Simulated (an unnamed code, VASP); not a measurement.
# Cross-check of InGaP2 between VASP and the unnamed code

One calculation is typed for both programs; each brings its own data sets. How far apart do they land? Of the first pair: The structure shown is the start of the unnamed-code relaxation below; VASP solves that cell, so the two are compared at the walk's first step.

Program: the unnamed code. Level of theory: plane waves, with VASP 6.6.1 beside it; LDA. Results are calculated unless marked as measured.

### 1. The structure

The cell holds 16 atoms: 4 Ga, 8 P and 4 In. Cell: a = 4.144 Å, b = 4.144 Å, c = 21.720 Å, α = 90.0°, β = 90.0°, γ = 90.0°. It derives from GaP and InP. As first built, before any earlier steps moved the atoms or strained the cell (in the runner's words): kind superlattice; a GaP; b InP; planes_each 8; in_plane_lattice_ang 5.861; series ['offset GaP InP', 5.861, 'in-plane lattice (Å)']. The structure's axis is c.

### 2. The unnamed code: relaxation, LDA

The unnamed code runs on its default PAW (the set named soft_2) files.

The two programs are compared at the cell with which this relaxation starts, whose forces are those of its first step.

Input file input.yaml:

```yaml
crystal:
  lattice:
    - [4.1443528445, 0.0, 0.0]
    - [0.0, 4.1443528445, 0.0]
    - [0.0, 0.0, 21.7199]
  atoms:
    - { symbol: Ga, position: [0.0, 0.0, 0.0] }
    - { symbol: P, position: [0.5, 0.0, 0.0575388238] }
    - { symbol: Ga, position: [0.5, 0.5, 0.1150776477] }
    - { symbol: P, position: [0.0, 0.5, 0.1726164715] }
    - { symbol: Ga, position: [0.0, 0.0, 0.2301552954] }
    - { symbol: P, position: [0.5, 0.0, 0.2876941192] }
    - { symbol: Ga, position: [0.5, 0.5, 0.3452329431] }
    - { symbol: P, position: [0.0, 0.5, 0.4027717669] }
    - { symbol: In, position: [0.0, 0.0, 0.4603105907] }
    - { symbol: P, position: [0.5, 0.0, 0.5277717669] }
    - { symbol: In, position: [0.5, 0.5, 0.5952329431] }
    - { symbol: P, position: [0.0, 0.5, 0.6626941192] }
    - { symbol: In, position: [0.0, 0.0, 0.7301552954] }
    - { symbol: P, position: [0.5, 0.0, 0.7976164715] }
    - { symbol: In, position: [0.5, 0.5, 0.8650776477] }
    - { symbol: P, position: [0.0, 0.5, 0.9325388238] }
kpoints:
  mp_grid: { grid: [6, 6, 2] }
scf:
  occupations: { method: fermi_dirac, width: 0.02 }
  n_extra_bands: 16
hamiltonian:
  xc: lda
  pseudopotentials: { kind: paw }
output:
  forces: true
relax:
  f_tol: 0.03
  max_steps: 40
  cell: { fix: [a, b, angles] }
```

Command:

```bash
> dft run input.yaml --threads 3 --pin off --max-ram 8192MiB --backend cpu --events-out ev --progress --plain --runs-dir out
```

Numbers of over 12 decimals in the logs are rounded to 6 here.

The program printed:

```text
scf.n_extra_bands = 16 over 72 filled bands (N_el = 144.0): the run solves 88 bands
Engine: dft, x86_64-unknown-linux-gnu
Pseudopotentials: kind: paw
Pseudopotential: Ga, paw, valence charge 13, recommended cutoff 420 eV (normal), Ga.paw
Pseudopotential: P, paw, valence charge 5, recommended cutoff 420 eV (normal), P.paw
Pseudopotential: In, paw, valence charge 13, recommended cutoff 420 eV (normal), In.paw
Functional definition: SPW92
  exchange = slater_x
  correlation = pw_c
Crystal: 16 atoms, lattice volume = 373.054 Å³
Basis set: ecut = 420 eV, 7249 PW (Γ)
Bands: 88, of which v1, the nominal top of the filled ones, is band 72 counted from 1 (71 counted from 0)
Symmetry: 4 space group operations
Space group: Pmm2 (ITA 25), of the structure as read, at distance tolerance 7.2e-5 Å
k-points: 32 of 72
Non-local potential: Ga, projectors of the file, l = 0: 2, l = 1: 2, l = 2: 3, l = 3: 1
Non-local potential: P, projectors of the file, l = 0: 2, l = 1: 2, l = 2: 2
Non-local potential: In, projectors of the file, l = 0: 2, l = 1: 2, l = 2: 2, l = 3: 2
PAW form: soft (Blöchl's): semilocal exchange-correlation on the pseudo side does not see the compensation charge
PAW frozen core: Ga, regenerated for the run's functional, and the local potential with it (the file was generated under x = pbe(κ = 0.804, μ = 0.219515), c = pbe(β = 0.066725))
PAW frozen core: P, regenerated for the run's functional, and the local potential with it (the file was generated under x = pbe(κ = 0.804, μ = 0.219515), c = pbe(β = 0.066725))
PAW frozen core: In, regenerated for the run's functional, and the local potential with it (the file was generated under x = pbe(κ = 0.804, μ = 0.219515), c = pbe(β = 0.066725))
PAW one-centre angular grid: Ga, 590 points (default); XC on 64 Gauss nodes
PAW one-centre angular grid: P, 110 points (default); XC on 64 Gauss nodes
PAW one-centre angular grid: In, 590 points (default); XC on 64 Gauss nodes
Initial density: superposition of atomic densities (neutral atoms: chi_scale 0, normalization atom), corrected by the library's trained network
Initial wavefunctions: pseudopotential atomic-orbital guess
Functional: x = slater, c = lda
SCF iter   1: F=—  HF=-42468.118295 eV  |F-HF|=—  |Δ(HF+E_count)|=         —  Δρ=7.34e-3  dr2=2.47e-1  ethr=1.77e-3  ⟨swp⟩=8.3  Hψ=12883  notcnv=0  defer=19
preconditioner: auto → Resta (q_TF=auto, 2.328 Å⁻¹)  ε∞=4.0  [insulator: Δε(μ)=0.376 eV  Ē_g=13.376 eV  σ=0.020 eV  W_gap=1.00  n_scr=96 (ndim 8)  ℏωp=23.1 eV  f_vac=0.017  D(μ)=0.00/eV (n_scr^D=0)  ε∞_Penn≈4.0]
SCF iter   2: F=—  HF=-42468.051708 eV  |F-HF|=—  |Δ(HF+E_count)|=   6.66e-2  Δρ=3.53e-3  dr2=4.52e-2  ethr=1.71e-4  ⟨swp⟩=2.5  Hψ=3984  notcnv=0  defer=270
SCF iter   3: F=—  HF=-42468.041711 eV  |F-HF|=—  |Δ(HF+E_count)|=   1.00e-2  Δρ=9.07e-4  dr2=2.02e-2  ethr=3.14e-5  ⟨swp⟩=4.1  Hψ=5801  notcnv=0  defer=270
SCF iter   4: F=—  HF=-42468.039364 eV  |F-HF|=—  |Δ(HF+E_count)|=   2.35e-3  Δρ=4.08e-4  dr2=6.85e-4  ethr=1.40e-5  ⟨swp⟩=2.2  Hψ=3146  notcnv=0  defer=270
SCF iter   5: F=—  HF=-42468.039375 eV  |F-HF|=—  |Δ(HF+E_count)|=   1.13e-5  Δρ=9.03e-5  dr2=5.38e-5  ethr=4.76e-7  ⟨swp⟩=2.4  Hψ=4101  notcnv=0  defer=270
SCF iter   6: F=—  HF=-42468.039518 eV  |F-HF|=—  |Δ(HF+E_count)|=   1.43e-4  Δρ=5.56e-5  dr2=1.78e-5  ethr=3.73e-8  ⟨swp⟩=2.1  Hψ=5067  notcnv=0  defer=270
SCF iter   7: F=—  HF=-42468.039510 eV  |F-HF|=—  |Δ(HF+E_count)|=   8.10e-6  Δρ=1.56e-5  dr2=1.08e-6  ethr=1.24e-8  ⟨swp⟩=2.0  Hψ=4860  notcnv=0  defer=270
SCF iter   8: F=—  HF=-42468.039510 eV  |F-HF|=—  |Δ(HF+E_count)|=   1.50e-7  Δρ=4.27e-6  dr2=1.20e-7  ethr=7.51e-10  ⟨swp⟩=2.0  Hψ=4887  notcnv=0  defer=270
SCF iter   9: F=-42468.039510 eV  HF=-42468.039510 eV  |F-HF|=7.68e-9  |Δ(HF+E_count)|=   1.00e-8  Δρ=1.26e-6  dr2=1.68e-8  ethr=6.94e-11  ⟨swp⟩=4.5  Hψ=9404  notcnv=0
SCF 1 converged in 9 iterations: F = -42468.039510 eV  dr2 = 1.68e-8
  greatest PAW one-centre occupation: 0.995 electrons in one spin orbital (limit 2), on the Ga atom at site 0 (counted from 0), in its partial waves of l = 2
relax step   1: F+E_penalty+E_count = -42468.03951001 eV  Δ(F+E_penalty+E_count) = +0.000e0 eV  max|allowed force component| = 1.341e0 eV/Å  Δτ_max = 0.0000 Å  P = -3.607 GPa  Ω = 373.054 Å³  fix = [a, b, alpha, beta, gamma]  reactions: a -5.213, b -4.483 GPa  (9 SCF iters, dr2 threshold 1.00e-7 eV, accepted)
[...]
relax step   2: F+E_penalty+E_count = -42468.33087533 eV  Δ(F+E_penalty+E_count) = -2.914e-1 eV  max|allowed force component| = 3.091e-1 eV/Å  Δτ_max = 0.1544 Å  P = -2.949 GPa  Ω = 367.173 Å³  energy of the carried Pulay correction = +1.338e-3 eV  fix = [a, b, alpha, beta, gamma]  reactions: a -4.564, b -4.465 GPa  (7 SCF iters, dr2 threshold 1.60e-6 eV, accepted)
[...]
relax step   3: F+E_penalty+E_count = -42468.34698796 eV  Δ(F+E_penalty+E_count) = -1.611e-2 eV  max|allowed force component| = 1.150e-2 eV/Å  Δτ_max = 0.0450 Å  P = -3.094 GPa  Ω = 367.978 Å³  energy of the carried Pulay correction = +1.154e-3 eV  fix = [a, b, alpha, beta, gamma]  reactions: a -4.642, b -4.639 GPa  (6 SCF iters, dr2 threshold 1.60e-6 eV, accepted)
[...]
relax step   4: F+E_penalty+E_count = -42468.34592155 eV  Δ(F+E_penalty+E_count) = +1.066e-3 eV  max|allowed force component| = 1.152e-2 eV/Å  Δτ_max = 0.0000 Å  P = -3.096 GPa  Ω = 367.978 Å³  fix = [a, b, alpha, beta, gamma]  reactions: a -4.642, b -4.639 GPa  stress off target by 6.94e-3 GPa on what of the cell is left free  SCF on the basis re-selected at this cell (its energy is not comparable with the rows above)  (6 SCF iters)
basis re-selected at this cell: Δ(F+E_penalty+E_count) = +1.066e-3 eV, ΔP = -0.002 GPa vs the last step (what re-selecting the basis moved, of the pressure what is left beyond the Pulay correction that the steps carried, after the strain that the cell walked since its last selection, with what the two solves' SCF thresholds leave and, on support functions, any second-order correction that the steps lacked; it is no measure of the basis error at this ecutwfc). The dense FFT grid was sized anew with the basis: this SCF ran on 30×30×144 points, the steps before it on 30×30×150, so part of this shift can come from that change (see relax.cell in the input reference). [rest of the remark cut]
SCF converged after 6 iterations
Free energy (F): -42468.345922 eV
Harris-Foulkes:  -42468.345922 eV  (|F-HF|=1.46e-11)
Internal energy: -42468.345921 eV  (E = F + TS)
E sigma→0 (E₀):  -42468.345921 eV
Entropy (-TS):   -0.000001 eV (-0.000 meV/atom)
Fermi energy:    7.040551 eV
--- Per-component energies (eV) ---
  E_band       = -504.092992
  E_kinetic    = 1998.950044
  E_local      = -15114.144375  (includes V_loc(G=0)·N_el)
  E_nonlocal   = 3470.850688
  E_hartree    = 6602.443217
  E_xc         = -1614.674168
  E_vxc        = -1120.796506  (∫ρ·V_xc dr)
  E_paw        = -28038.466994  (= ΣΔE_a)
  E_vpaw       = -2943.839045  (= ΣTr[D̂ρ^β])
  E_aug_tail   = -0.000354  (compensation charges beyond the density's cutoff)
  E_ewald      = -9782.294858
  E_core_change = 8.990877  (= ΣΔE_core)
  E_smearing   = -0.000001  (= −TS)
  E_closure    = 0.000000  (closes the sum)
  Σ components = -42468.345922   (vs F -42468.345922, Δ=0.00e0)
--- Forces (eV/Å), atoms counted from 1 ---
  atom   1  Ga     0.00000000     0.00000000     0.00207524
  atom   2  P      0.00000000     0.00000000     0.01151596
  atom   3  Ga     0.00000000     0.00000000     0.00519495
  atom   4  P      0.00000000     0.00000000    -0.00333273
  atom   5  Ga     0.00000000     0.00000000     0.00185412
  atom   6  P      0.00000000     0.00000000     0.00318843
  atom   7  Ga     0.00000000     0.00000000     0.00451367
  atom   8  P      0.00000000     0.00000000    -0.00596425
  atom   9  In     0.00000000     0.00000000     0.00187350
  atom  10  P      0.00000000     0.00000000    -0.00028974
  atom  11  In     0.00000000     0.00000000     0.00666884
  atom  12  P      0.00000000     0.00000000    -0.00835829
  atom  13  In     0.00000000     0.00000000    -0.00937251
  atom  14  P      0.00000000     0.00000000    -0.00137184
  atom  15  In     0.00000000     0.00000000    -0.00833337
  atom  16  P      0.00000000     0.00000000     0.00014909
  max |Σ_I F_I| component: 1.11e-5 eV/Å
--- Stress (GPa, compression-positive) ---
       -4.642088       0.000000       0.000000
        0.000000      -4.639136       0.000000
        0.000000       0.000000      -0.006936
  P = ⅓ Tr σ = -3.0961 GPa (-30.961 kbar)
--- Relaxed structure (3 steps of the walk, 3 accepted, 1 SCFs on fresh bases) ---
  F+E_penalty+E_count = -42468.34592155 eV   max|allowed force component| = 1.152e-2 eV/Å   (the final SCF, on the basis selected at the relaxed cell)
  cell:  # Å, volume = 367.9779 Å³
    - [4.1443528445, 0.0, 0.0]
    - [0.0, 4.1443528445, 0.0]
    - [0.0, 0.0, 21.424383]
  atoms:
    - { symbol: Ga, position: [0.0, 0.0, -0.0050368] }
    - { symbol: P, position: [0.5, 0.0, 0.052428] }
    - { symbol: Ga, position: [0.5, 0.5, 0.109924] }
    - { symbol: P, position: [0.0, 0.5, 0.167517] }
    - { symbol: Ga, position: [0.0, 0.0, 0.225075] }
    - { symbol: P, position: [0.5, 0.0, 0.282588] }
    - { symbol: Ga, position: [0.5, 0.5, 0.340192] }
    - { symbol: P, position: [0.0, 0.5, 0.397338] }
    - { symbol: In, position: [0.0, 0.0, 0.465227] }
    - { symbol: P, position: [0.5, 0.0, 0.532731] }
    - { symbol: In, position: [0.5, 0.5, 0.600257] }
    - { symbol: P, position: [0.0, 0.5, 0.667840] }
    - { symbol: In, position: [0.0, 0.0, 0.735357] }
    - { symbol: P, position: [0.5, 0.0, 0.802811] }
    - { symbol: In, position: [0.5, 0.5, 0.870234] }
    - { symbol: P, position: [0.0, 0.5, 0.938001] }
```

Run time: 98 s. Hardware: 3 threads of Intel Xeon at 2.80GHz (Skylake/Cascade Lake), shared host; peak memory 1.2 GiB.

In the SCF lines HF is the Harris–Foulkes energy and dr2 the Hartree energy of the density residual, in eV; the loop may stop once dr2 is under the threshold and the program's other checks hold. Hψ counts applications of the Hamiltonian.

(Continued in part 2 of 2.)

[Lines on the potential files, build, host, timing and source positions are cut from VASP's logs without a mark.]

[Logs are printed without paths, hosts, clocks, repeated set-up lines and the standing remarks that a program may print on its own settings, such as how far it seeks lower states.]

[Hosts, paths, dates, database ids (printed as entryN), source tags and the programs' standing remarks are cut or masked in the printed files.]

[VASP runs that did not converge can be left out without a line of their own.]
